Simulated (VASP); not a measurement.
VASP runs on SbAs (space group P4/nmm) share one base input (PBE GGA, plane waves, VASP's PBE PAW potentials (set 64)) and change the settings named in each case.

### POSCAR
```
SbAs
4.4912540
  1.0000000000   0.0000000000   0.0000000000
  0.0000000000   1.0000000000   0.0000000000
  0.0000000000   0.0000000000   1.2600834867
As Sb
2 2
Cart
  0.5000000000   0.0000000000   0.2983877697
  0.0000000000   0.5000000000   0.9616957171
  0.0000000000   0.0000000000   0.0000000000
  0.5000000000   0.5000000000   0.0000000000
```

### INCAR
```
ALGO = Normal
EDIFF = 1E-6
ENCUT = 300
GGA = PE
ISIF = 2
ISMEAR = 0
LASPH = T
LCHARG = F
LMAXMIX = 4
LREAL = F
LWAVE = F
NELM = 100
PREC = Accurate
SIGMA = 0.272
SYSTEM = SbAs
```

File KPOINTS:
```
Automatic
0
Gamma
  4 4 3
```

POTCAR, in this order: As Sb (PBE.64 set). Program: vasp_std.

```tsv
change	E(σ→0) (eV/atom)	pressure (GPa)	largest force (eV/Å)	−TS (eV)
base run	-3.6713	18.48	1.839	-0.0674
GGA = PS	-4.1247	___	___	-0.0712
GGA_COMPAT = .FALSE., LNONCOLLINEAR = .TRUE., LSORBIT = .TRUE., MAGMOM = 0.0 0.0 0.0 0.0 0.0 0.0 0.0 0.0 0.0 0.0 0.0 0.0, program vasp_ncl	-3.7092	18.48	1.839	-0.0721
KPOINTS 4×4×4 Γ-centred mesh	-3.6701	18.47	1.838	-0.0722
```

Task: Fill in the missing entries.

Result: 
- GGA = PS, pressure (GPa): 15.92
- GGA = PS, largest force (eV/Å): 1.607

The denser k-mesh alone moves −TS as much as the functional or spin-orbit coupling does, so the shifts of −TS are not converged here. Energies of different potentials or functionals have different zeros. Unless said otherwise, spin-orbit coupling is left out, though it shifts the bands of the heavy elements here.

Left out are runs that ran out of time, are held back, or changed the cell or the kind of run, fixed moments of cells without a moment, rows past the twelfth, gaps on odd meshes, pressures of charged cells and columns that move by less than the noise.

The structure was generated: SbAs was put into an ordered model structure, which need not be its known phase. The cell was not relaxed at this level, forces remain on its atoms, its lattice was scaled by up to 2.5 %.
